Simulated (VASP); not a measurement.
# B33P32 (a cell with a defect) in VASP: single point with PBEsol

Aim: the single point of B33P32 (a cell with a defect) with PBEsol.

Everything below comes from runs of VASP 6.6.1. Logs are shortened: lines on timing, memory, paths and dates and some standing lists are left out, and cuts for length are marked.

**1. The cell of the first run**

The cell holds a defect, 65 atoms: a = 9.040 Å, b = 9.040 Å, c = 9.040 Å, α = 90.00°, β = 90.00°, γ = 90.00°.

**2. Single point, PBEsol, collinear spin**

Input file INCAR:

```
SYSTEM = B33P32
ALGO = Normal
EDIFF = 1E-6
ENCUT = 420
GGA = PS
GGA_COMPAT = .False.
ISIF = 2
ISMEAR = -1
ISPIN = 2
ISYM = 0
LASPH = .True.
LCHARG = .True.
LELF = .True.
LORBIT = 11
LREAL = Auto
LVHAR = .True.
LWAVE = .False.
MAGMOM = 0 0 0 0 0 0 0 0.167 0 0 0 0 0 0 0 0 0 0 0 0 0 0 0 0 0 0 0 0 0 0 0 0 0.167 0 0 0 0 0 0 0 0.167 0 0.167 0 0 0 0 0 0 0 0 0.167 0 0 0 0 0 0 0 0 0 0.167 0 0 0
NBANDS = 172
NELECT = 257.0
NELM = 200
PREC = Accurate
SIGMA = 0.05
```

Input file KPOINTS:

```
Automatic mesh
0
Gamma
  1 1 1
  0.25 0.25 0.25
```

Input file POSCAR:

```
B33P32
1.0
    9.0403780000      0.0000000000      0.0000000000
    0.0000000000      9.0403780000      0.0000000000
    0.0000000000      0.0000000000      9.0403780000
B P
33 32
Direct
    0.9972890000      0.9990370000      0.0004850000
    0.9976150000      0.9971790000      0.5006890000
    0.9971090000      0.4983930000      0.0025120000
    0.0016160000      0.4956540000      0.5037200000
    0.4958810000      0.9995200000      0.9995450000
    0.4967670000      0.9995680000      0.5005950000
    0.4966340000      0.4986200000      0.9997790000
    0.4974840000      0.5028740000      0.4971080000
    0.2466730000      0.2484180000      0.0002510000
    0.2487040000      0.2487210000      0.5005710000
    0.2463710000      0.7494570000      0.9999870000
    0.2465100000      0.7489510000      0.5007730000
    0.7470240000      0.2487000000      0.0022600000
    0.7506990000      0.2431790000      0.5042070000
    0.7472310000      0.7489610000      0.0000770000
    0.7437530000      0.7485450000      0.4973520000
    0.2459880000      0.9994820000      0.2494510000
    0.2469020000      0.9990520000      0.7508020000
    0.2461980000      0.4986580000      0.2502370000
    0.2489610000      0.4983810000      0.7506180000
    0.7470520000      0.9995670000      0.2503450000
    0.7471490000      0.9972010000      0.7511400000
    0.7436040000      0.5027600000      0.2509760000
    0.7501910000      0.4956670000      0.7550830000
    0.9976170000      0.2480760000      0.2528250000
    0.9979500000      0.2479160000      0.7514610000
    0.9974620000      0.7523220000      0.2473080000
    0.9982140000      0.7469380000      0.7517400000
    0.4928150000      0.2478390000      0.2464010000
    0.4992620000      0.2480730000      0.7511410000
    0.4944630000      0.7517630000      0.2480020000
    0.4936980000      0.7523220000      0.7510000000
    0.6719940000      0.5701150000      0.4253990000
    0.1216310000      0.1246750000      0.1255480000
    0.1228590000      0.1239050000      0.6266510000
    0.1223680000      0.6245300000      0.1256370000
    0.1246130000      0.6239520000      0.6273230000
    0.6225490000      0.1234130000      0.1251340000
    0.6227810000      0.1214690000      0.6273980000
    0.6191450000      0.6273440000      0.1229790000
    0.6246350000      0.6223740000      0.6379630000
    0.3704310000      0.3755120000      0.1240370000
    0.3750520000      0.3729160000      0.6268140000
    0.3703510000      0.8762210000      0.1238830000
    0.3709750000      0.8757230000      0.6245650000
    0.8733570000      0.3728800000      0.1285540000
    0.8736900000      0.3726040000      0.6271720000
    0.8710680000      0.8757120000      0.1245790000
    0.8740730000      0.8719330000      0.6275880000
    0.3715390000      0.1234050000      0.3761060000
    0.3719730000      0.1246830000      0.8751490000
    0.3694070000      0.6274090000      0.3726900000
    0.3719940000      0.6245370000      0.8759500000
    0.8739010000      0.1214540000      0.3763150000
    0.8731730000      0.1238980000      0.8763970000
    0.8844670000      0.6222900000      0.3781880000
    0.8738230000      0.6239540000      0.8781540000
    0.1244050000      0.3729350000      0.3762610000
    0.1226900000      0.3735080000      0.8762230000
    0.1228440000      0.8744040000      0.3762670000
    0.1222810000      0.8745550000      0.8758170000
    0.6242300000      0.3596530000      0.3777280000
    0.6227220000      0.3729110000      0.8779340000
    0.6193900000      0.8769750000      0.3729370000
    0.6226960000      0.8744250000      0.8763720000
```

Potentials or basis: VASP PAW PBE potentials, release 64 (B, P).

Launch:

```bash
cat potpaw_PBE.64/B/POTCAR potpaw_PBE.64/P/POTCAR > POTCAR
mpirun -np 1 vasp_std > vasp.out
```

OUTCAR:

```text
SYSTEM = B33P32
   EDIFF = 1E-6
   ENCUT = 420
   GGA = PS
   ISIF = 2
   ISMEAR = -1
   ISPIN = 2
   ISYM = 0
   LASPH = .True.
   LORBIT = 11
   LREAL = Auto
   NELECT = 257.0
   NELM = 200
   PREC = Accurate

 ion  position               nearest neighbor table
   1  0.997  0.999  0.000-  55 1.95  48 1.95  61 1.95  34 1.96
   2  0.998  0.997  0.501-  54 1.94  60 1.94  49 1.96  35 1.97
   3  0.997  0.498  0.003-  57 1.95  36 1.95  46 1.96  59 1.97
   4  0.002  0.496  0.504-  56 1.93  58 1.95  47 1.95  37 1.96
   5  0.496  1.000  1.000-  44 1.95  51 1.95  65 1.96  38 1.96
   6  0.497  1.000  0.501-  64 1.95  50 1.95  45 1.95  39 1.96
   7  0.497  0.499  1.000-  42 1.95  63 1.95  53 1.95  40 1.95
   8  0.497  0.503  0.497-  33 1.81  52 1.97  43 2.00  41 2.03  62 2.04
   9  0.247  0.248  0.000-  59 1.95  34 1.95  51 1.95  42 1.96
  10  0.249  0.249  0.501-  50 1.94  58 1.95  35 1.97  43 1.97
  11  0.246  0.749  1.000-  61 1.95  53 1.96  36 1.96  44 1.96
  12  0.247  0.749  0.501-  52 1.94  37 1.95  60 1.95  45 1.96
  13  0.747  0.249  0.002-  38 1.95  63 1.95  55 1.97  46 1.97
  14  0.751  0.243  0.504-  62 1.93  54 1.95  39 1.95  47 1.96
  15  0.747  0.749  0.000-  40 1.95  57 1.95  65 1.95  48 1.96
  16  0.744  0.749  0.497-  33 1.86  64 1.97  49 2.00  41 2.02  56 2.02
  17  0.246  0.999  0.249-  44 1.95  34 1.95  60 1.96  50 1.96
  18  0.247  0.999  0.751-  35 1.95  45 1.95  61 1.95  51 1.96
  19  0.246  0.499  0.250-  58 1.95  42 1.95  36 1.95  52 1.95
  20  0.249  0.498  0.751-  37 1.95  53 1.95  43 1.96  59 1.97
  21  0.747  1.000  0.250-  64 1.95  38 1.95  48 1.95  54 1.96
  22  0.747  0.997  0.751-  39 1.94  65 1.94  49 1.96  55 1.97
  23  0.744  0.503  0.251-  33 1.81  40 1.97  46 1.99  56 2.03  62 2.04
  24  0.750  0.496  0.755-  41 1.93  63 1.95  47 1.95  57 1.96
  25  0.998  0.248  0.253-  46 1.95  54 1.95  34 1.96  58 1.96
  26  0.998  0.248  0.751-  47 1.95  35 1.95  55 1.95  59 1.96
  27  0.997  0.752  0.247-  48 1.94  36 1.95  56 1.96  60 1.97
  28  0.998  0.747  0.752-  49 1.95  57 1.95  37 1.95  61 1.96
  29  0.493  0.248  0.246-  42 1.94  50 1.96  38 1.96  62 1.96
  30  0.499  0.248  0.751-  43 1.95  39 1.95  51 1.96  63 1.96
  31  0.494  0.752  0.248-  44 1.95  52 1.95  40 1.95  64 1.96
  32  0.494  0.752  0.751-  45 1.94  53 1.95  41 1.96  65 1.97
  33  0.672  0.570  0.425-  23 1.81   8 1.81  16 1.86  62 2.00  56 2.02  41 2.02
  34  0.122  0.125  0.126-  17 1.95   9 1.95  25 1.96   1 1.96
  35  0.123  0.124  0.627-  18 1.95  26 1.95  10 1.97   2 1.97
  36  0.122  0.625  0.126-  19 1.95  27 1.95   3 1.95  11 1.96
  37  0.125  0.624  0.627-  20 1.95  12 1.95  28 1.95   4 1.96
  38  0.623  0.123  0.125-  13 1.95  21 1.95  29 1.96   5 1.96
  39  0.623  0.121  0.627-  22 1.94  14 1.95  30 1.95   6 1.96
  40  0.619  0.627  0.123-  15 1.95  31 1.95   7 1.95  23 1.97
  41  0.625  0.622  0.638-  24 1.93  32 1.96  16 2.02  33 2.02   8 2.03
  42  0.370  0.376  0.124-  29 1.94   7 1.95  19 1.95   9 1.96
  43  0.375  0.373  0.627-  30 1.95  20 1.96  10 1.97   8 2.00
  44  0.370  0.876  0.124-  31 1.95   5 1.95  17 1.95  11 1.96
  45  0.371  0.876  0.625-  32 1.94   6 1.95  18 1.95  12 1.96
  46  0.873  0.373  0.129-  25 1.95   3 1.96  13 1.97  23 1.99
  47  0.874  0.373  0.627-  26 1.95   4 1.95  24 1.95  14 1.96
  48  0.871  0.876  0.125-  27 1.94  21 1.95   1 1.95  15 1.96
  49  0.874  0.872  0.628-  28 1.95   2 1.96  22 1.96  16 2.00
  50  0.372  0.123  0.376-  10 1.94   6 1.95  29 1.96  17 1.96
  51  0.372  0.125  0.875-   5 1.95   9 1.95  30 1.96  18 1.96
  52  0.369  0.627  0.373-  12 1.94  31 1.95  19 1.95   8 1.97
  53  0.372  0.625  0.876-   7 1.95  32 1.95  20 1.95  11 1.96
  54  0.874  0.121  0.376-   2 1.94  14 1.95  25 1.95  21 1.96
  55  0.873  0.124  0.876-   1 1.95  26 1.95  13 1.97  22 1.97
  56  0.884  0.622  0.378-   4 1.93  27 1.96  16 2.02  33 2.02  23 2.03
  57  0.874  0.624  0.878-   3 1.95  15 1.95  28 1.95  24 1.96
  58  0.124  0.373  0.376-  10 1.95   4 1.95  19 1.95  25 1.96
  59  0.123  0.374  0.876-   9 1.95  26 1.96  20 1.97   3 1.97
  60  0.123  0.874  0.376-   2 1.94  12 1.95  17 1.96  27 1.97
  61  0.122  0.875  0.876-  11 1.95  18 1.95   1 1.95  28 1.96
  62  0.624  0.360  0.378-  14 1.93  29 1.96  33 2.00  23 2.04   8 2.04
  63  0.623  0.373  0.878-  13 1.95  24 1.95   7 1.95  30 1.96
  64  0.619  0.877  0.373-  21 1.95   6 1.95  31 1.96  16 1.97
  65  0.623  0.874  0.876-  22 1.94  15 1.95   5 1.96  32 1.97

IMPORTANT INFORMATION: All symmetrisations will be switched off!
NOSYMM: (Re-)initialisation of all symmetry stuff for point group C_1.

----------------------------------------------------------------------------------------

                                     Primitive cell
[... 205 lines left out ...]
   TEBEG  =    0.0;   TEEND  =   0.0 temperature during run
   PSTRESS=    0.0 pullay stress
   NELECT =     257.0000    total number of electrons
   NUPDOWN=      -1.0000    fix difference up-down
   EMIN   =  10.00;   EMAX   =-10.00  energy-range for DOS
   EFERMI =   0.00;   METHOD = LEGACY
   ISMEAR =    -1;   SIGMA  =   0.05  broadening in eV -4-tet -1-fermi 0-gaus
   EFERMI_NEDOS =   21; number of points for ismear=-14 and -15
   IALGO  =     38    algorithm
   IMIX   =      4    mixing-type and parameters
     AMIX     =   0.40;   BMIX     =  1.00
     AMIX_MAG =   1.60;   BMIX_MAG =  1.00
  volume/ion in A,a.u.               =      11.37        76.71
  Fermi-wavevector in a.u.,A,eV,Ry     =   1.151329  2.175696 18.035304  1.325557
  Thomas-Fermi vector in A             =   2.287987
   LORBIT       =     11    0 simple, 1 ext, 2 COOP (PROOUT), +10 PAW based schemes
   GGA     = PS    functional components
   LHFCALC =     F    Hartree Fock is set to
   AEXX    =    0.0000 exact exchange contribution
   IVDW    =     0    specifies the selected vdW correction
   LEPSILON=     F    determine dielectric tensor
   LRPA    =     F    only Hartree local field effects (RPA)
 spin polarized calculation
  energy-cutoff  :      420.00
  volume of cell :      738.86
 maximum number of plane-waves:     14441
   NGX = 31   NGY = 31   NGZ = 31

 number of electron     257.0000020 magnetization       0.9112376

 Free energy of the ion-electron system (eV)
  ---------------------------------------------------
  ext. energy  EPLUGINS =         0.00000000
  ---------------------------------------------------
  free energy    TOTEN  =      -455.08841756 eV

  energy without entropy =     -455.07365985  energy(sigma->0) =     -455.08103870

 E-fermi :   7.7110     XC(G=0): -11.1163

 val. band max:        7.6320678339   @ k =   0.2500  -0.2500   0.2500
 cond. band min:       7.8491702619   @ k =  -0.2500  -0.2500   0.2500
 fundamental gap:      0.2171024279
 Fermi energy:         7.7110466531

 spin component 1

 k-point     1 :       0.2500    0.2500    0.2500
  band No.  band energies     occupation
      1      -8.2770      1.00000
      2      -7.3855      1.00000
      3      -7.0226      1.00000
      4      -6.9316      1.00000
      5      -6.4661      1.00000
      6      -6.2778      1.00000
[... 561 lines left out ...]
    139      10.6179      0.00000
    140      10.6252      0.00000
 Fermi energy:         7.7110466531

 spin component 2

 k-point     1 :       0.2500    0.2500    0.2500
  band No.  band energies     occupation
      1      -8.1762      1.00000
      2      -7.3568      1.00000
      3      -7.0071      1.00000
      4      -6.9170      1.00000
      5      -6.4472      1.00000
      6      -6.2656      1.00000
[... 561 lines left out ...]
    139      10.6310      0.00000
    140      10.6380      0.00000
 [bands above 140 left out]

------------------------ aborting loop because EDIFF is reached ----------------------------------------

  FORCE on cell =-STRESS in cart. coord.  units (eV):
  Direction    XX          YY          ZZ          XY          YZ          ZX
  --------------------------------------------------------------------------------------
  -------------------------------------------------------------------------------------
  Total      -17.8509371    -17.7711147    -17.8489538     -4.9219655     -4.9245403      3.3583189
  in kB      -38.7089893    -38.5358979    -38.7046886    -10.6730705    -10.6786538      7.2823702
  external PRESSURE =     -38.6498586 kB  Pullay stress =       0.0000000 kB

 VOLUME and BASIS-vectors are now :
 -----------------------------------------------------------------------------
  energy-cutoff  :      420.00
  volume of cell :      738.86
      direct lattice vectors                 reciprocal lattice vectors
     9.040378000  0.000000000  0.000000000     0.110614844  0.000000000  0.000000000
     0.000000000  9.040378000  0.000000000     0.000000000  0.110614844  0.000000000
     0.000000000  0.000000000  9.040378000     0.000000000  0.000000000  0.110614844

 POSITION                                       TOTAL-FORCE (eV/Angst)
 -----------------------------------------------------------------------------------
      9.01587      9.03167      0.00438         0.052137      0.049611      0.053668
      9.01882      9.01488      4.52642         0.035010      0.033420      0.109537
      9.01424      4.50566      0.02271         0.061823      0.100172      0.033236
      0.01461      4.48090      4.55382         0.052040      0.048115      0.091557
      4.48295      9.03604      9.03626         0.098762      0.043645      0.051902
      4.49096      9.03647      4.52557         0.059729      0.038591      0.071718
[... 57 lines left out ...]
      5.59952      7.92819      3.37149        -0.029831     -0.066685     -0.028967
      5.62941      7.90513      7.92273        -0.122083     -0.057503     -0.064806
 -----------------------------------------------------------------------------------
    total drift:                               -0.023088     -0.011296      0.013812

  FREE ENERGIE OF THE ION-ELECTRON SYSTEM (eV)
  ---------------------------------------------------
  free  energy   TOTEN  =      -455.0884175553 eV

  energy  without entropy=     -455.0736598499  energy(sigma->0) =     -455.08103870

 total charge

# of ion       s       p       d       tot
------------------------------------------
    1        0.666   1.282   0.000   1.948
    2        0.665   1.275   0.000   1.940
    3        0.664   1.272   0.000   1.936
    4        0.669   1.289   0.000   1.958
    5        0.666   1.276   0.000   1.941
    6        0.666   1.284   0.000   1.950
[... 57 lines left out ...]
   64        0.992   1.560   0.000   2.553
   65        0.989   1.566   0.000   2.555
--------------------------------------------------
tot         53.609  92.006   0.000 145.615

 magnetization (x)

# of ion       s       p       d       tot
------------------------------------------
    1        0.000   0.000   0.000   0.000
    2        0.000   0.001   0.000   0.002
    3        0.000   0.001   0.000   0.002
    4        0.001   0.004   0.000   0.005
    5        0.000   0.000   0.000   0.001
    6        0.001   0.003   0.000   0.004
[... 57 lines left out ...]
   64        0.004   0.016   0.000   0.019
   65        0.000   0.002   0.000   0.003
--------------------------------------------------
tot          0.080   0.386   0.000   0.466
```

It took 37 min on 1 thread of Intel Xeon 8259CL, shared host; peak memory 0.92 GiB.

Results:

```yaml
Free_energy: -455.0884 eV
Largest_force: 0.208 eV/Å
Net_moment: 0.91 μB per cell
Site_moments: B +0.00, +0.01, +0.25 (each value once); P +0.00, +0.02, +0.01 (each value once) μB
Valence_electrons_inside_the_program's_atomic_spheres: B 1.95, 1.94, 1.96, 1.92, 1.91, 1.93, 1.84 (each value once); P 2.56, 2.55, 2.52, 2.53 (each value once)
```

Forces in eV/Å, atoms in the order of the input:
```
B    0.052  0.050  0.054
B    0.035  0.033  0.110
B    0.062  0.100  0.033
B    0.052  0.048  0.092
B    0.099  0.044  0.052
B    0.060  0.039  0.072
B    0.057  0.089  0.031
B   -0.002 -0.029 -0.034
B    0.048  0.066  0.044
B    0.051  0.057  0.081
B    0.053  0.100  0.049
B    0.038  0.082  0.071
B    0.086  0.057  0.048
B    0.034  0.085  0.034
B    0.071  0.080  0.037
B   -0.009 -0.031 -0.017
B    0.055  0.046  0.096
B    0.057  0.049  0.053
B    0.037  0.087  0.054
B    0.035  0.102  0.062
B    0.074  0.038  0.057
B    0.112  0.031  0.035
B   -0.031 -0.024 -0.005
B    0.091  0.048  0.058
B    0.059  0.053  0.046
B    0.058  0.064  0.060
B    0.050  0.089  0.043
B    0.041  0.059  0.041
B    0.070  0.021  0.068
B    0.049  0.054  0.056
B    0.043  0.042  0.042
B    0.044  0.090  0.054
B    0.088  0.162  0.096
P   -0.035 -0.056 -0.038
P   -0.060 -0.050 -0.067
P   -0.024 -0.133 -0.069
P   -0.049 -0.099 -0.058
P   -0.135 -0.013 -0.040
P   -0.078 -0.034 -0.050
P   -0.056 -0.086 -0.061
P    0.024 -0.056 -0.064
P   -0.027 -0.059 -0.032
P   -0.043 -0.064 -0.034
P   -0.057 -0.073 -0.055
P   -0.053 -0.073 -0.051
P   -0.044 -0.065 -0.044
P   -0.049 -0.032 -0.041
P   -0.061 -0.071 -0.059
P   -0.066 -0.059 -0.061
P   -0.035 -0.012 -0.135
P   -0.038 -0.055 -0.032
P   -0.055 -0.092 -0.057
P   -0.059 -0.135 -0.026
P   -0.055 -0.034 -0.076
P   -0.077 -0.052 -0.058
P   -0.070 -0.049  0.026
P   -0.068 -0.099 -0.049
P   -0.039 -0.068 -0.067
P   -0.054 -0.062 -0.054
P   -0.068 -0.056 -0.124
P   -0.076 -0.055 -0.074
P    0.008  0.097  0.012
P   -0.069 -0.062 -0.040
P   -0.030 -0.067 -0.029
P   -0.122 -0.058 -0.065
```

Caveat: the k points lie up to 0.70 Å⁻¹ apart; the cell carries a net charge on a neutralising background, which shifts energy and pressure; the cell is charged against a uniform background, so pressure and absolute levels hang on convention; the PAW data sets were made with another functional, which shifts forces and pressure a little.
